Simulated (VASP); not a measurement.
These are vdW-DF2, VASP's PBE PAW potentials (set 64) (plane waves; VASP) values and carry that method's errors.

A VASP calculation is set up with these files.

File KPOINTS:
```
Automatic mesh
0
Gamma
8 8 8
0 0 0
```

**POSCAR**
```
EuS
4.1551160
  0.0000000000   0.7071067268   0.7071067268
  0.7071067268   0.0000000000   0.7071067268
  0.7071067268   0.7071067268   0.0000000000
Eu S
1 1
Cartesian
  0.0000000000   0.0000000000   0.0000000000
  0.7071067268   0.7071067268   0.7071067268
```

### INCAR
```
SYSTEM=EuS
PREC=Accurate; ENCUT=520; LREAL=F
LASPH=T
EDIFF=1E-7; NELM=100; ALGO=Normal
LMAXMIX=6
ISMEAR=0; SIGMA=0.05
GGA=ML; LUSE_VDW=T; AGGAC=0.0
ZAB_VDW=-1.8867
ISIF=2
LWAVE=F; LCHARG=F
```

POTCAR, in this order: Eu_2 S (PBE.64 set). Program: vasp_std.

Output of the run:

File OUTCAR:
```
 ion  position               nearest neighbor table
   1  0.000  0.000  0.000-   2 2.94   2 2.94   2 2.94   2 2.94   2 2.94   2 2.94
   2  0.500  0.500  0.500-   1 2.94   1 2.94   1 2.94   1 2.94   1 2.94   1 2.94
  LATTYP: Found a face centered cubic cell.
 ALAT       =     5.8762209484
 Subroutine PRICEL returns:
 Original cell was already a primitive cell.
 Subroutine GETGRP returns: Found 48 space group operations
The static configuration has the point symmetry O_h .
The dynamic configuration has the point symmetry O_h .
 Subroutine INISYM returns: Found 48 space group operations
 Subroutine IBZKPT returns following result:
 Found     29 irreducible k-points:

 Following reciprocal coordinates:
            Coordinates               Weight
  0.000000  0.000000  0.000000      1.000000
  0.125000  0.000000  0.000000      8.000000
  0.250000  0.000000  0.000000      8.000000
  0.375000  0.000000  0.000000      8.000000
  0.500000  0.000000  0.000000      4.000000
  0.125000  0.125000  0.000000      6.000000
  0.250000  0.125000  0.000000     24.000000
  0.375000  0.125000  0.000000     24.000000
  0.500000  0.125000  0.000000     24.000000
 -0.375000  0.125000  0.000000     24.000000
 -0.250000  0.125000  0.000000     24.000000
 -0.125000  0.125000  0.000000     12.000000
  0.250000  0.250000  0.000000      6.000000
  0.375000  0.250000  0.000000     24.000000
  0.500000  0.250000  0.000000     24.000000
 -0.375000  0.250000  0.000000     24.000000
 -0.250000  0.250000  0.000000     12.000000
  0.375000  0.375000  0.000000      6.000000
  0.500000  0.375000  0.000000     24.000000
 -0.375000  0.375000  0.000000     12.000000
  0.500000  0.500000  0.000000      3.000000
  0.375000  0.250000  0.125000     24.000000
  0.500000  0.250000  0.125000     48.000000
 -0.375000  0.250000  0.125000     24.000000
...
```

OSZICAR:
```
       N       E                     dE             d eps       ncg     rms          rms(c)
DAV:   1     0.762093670969E+02    0.76209E+02   -0.59552E+03   662   0.112E+03
DAV:   2    -0.275556978151E+00   -0.76485E+02   -0.72637E+02   971   0.292E+02
DAV:   3    -0.684319356326E+01   -0.65676E+01   -0.63722E+01  1084   0.667E+01
DAV:   4    -0.694292409348E+01   -0.99731E-01   -0.99599E-01  1003   0.711E+00
DAV:   5    -0.694434215420E+01   -0.14181E-02   -0.14167E-02   981   0.829E-01    0.126E+01
DAV:   6    -0.639074032508E+01    0.55360E+00   -0.18052E+00  1020   0.771E+00    0.951E+00
DAV:   7    -0.639762210916E+01   -0.68818E-02   -0.26198E-01  1092   0.346E+00    0.475E+00
DAV:   8    -0.640056200008E+01   -0.29399E-02   -0.30038E-02   800   0.163E+00    0.409E-01
DAV:   9    -0.640065329403E+01   -0.91294E-04   -0.20749E-03  1010   0.560E-01    0.104E-01
DAV:  10    -0.640081813492E+01   -0.16484E-03   -0.39858E-04   794   0.195E-01    0.331E-02
DAV:  11    -0.640084377858E+01   -0.25644E-04   -0.75747E-05   825   0.120E-01    0.986E-03
DAV:  12    -0.640084731190E+01   -0.35333E-05   -0.70809E-06   830   0.262E-02    0.121E-02
DAV:  13    -0.640084975305E+01   -0.24411E-05   -0.57942E-06   771   0.282E-02    0.277E-03
DAV:  14    -0.640084956190E+01    0.19115E-06   -0.23568E-07   934   0.396E-03    0.458E-04
DAV:  15    -0.640084963758E+01   -0.75680E-07   -0.51418E-08   748   0.283E-03
   1 F= -.64008496E+01 E0= -.64008496E+01  d E =-.233532E-15
```

### OUTCAR
```
------------------------ aborting loop because EDIFF is reached ----------------------------------------
  FORCE on cell =-STRESS in cart. coord.  units (eV):
  Direction    XX          YY          ZZ          XY          YZ          ZX
  --------------------------------------------------------------------------------------
  Total        1.2551899      1.2551899      1.2551899      0.0000000      0.0000000     -0.0000000
  in kB       39.6447463     39.6447463     39.6447463      0.0000000      0.0000000     -0.0000000
  external PRESSURE =      39.6447463 kB  Pullay stress =       0.0000000 kB
  volume of cell :       50.73
      direct lattice vectors                 reciprocal lattice vectors
     0.000000000  2.938110474  2.938110474    -0.170177400  0.170177400  0.170177400
     2.938110474  0.000000000  2.938110474     0.170177400 -0.170177400  0.170177400
     2.938110474  2.938110474  0.000000000     0.170177400  0.170177400 -0.170177400
  FREE ENERGIE OF THE ION-ELECTRON SYSTEM (eV)
  ---------------------------------------------------
  free  energy   TOTEN  =        -6.4008496376 eV

  energy  without entropy=       -6.4008496376  energy(sigma->0) =       -6.40084964
```
(Selected blocks of OUTCAR.)

The 4f electrons are frozen in the core of the lanthanide potential, so 4f levels, which can set the real gap, and their magnetism are missing.

The compound is EuS in the rock salt structure. This cell is one point of a volume scan, at 0.94 of the reference volume.
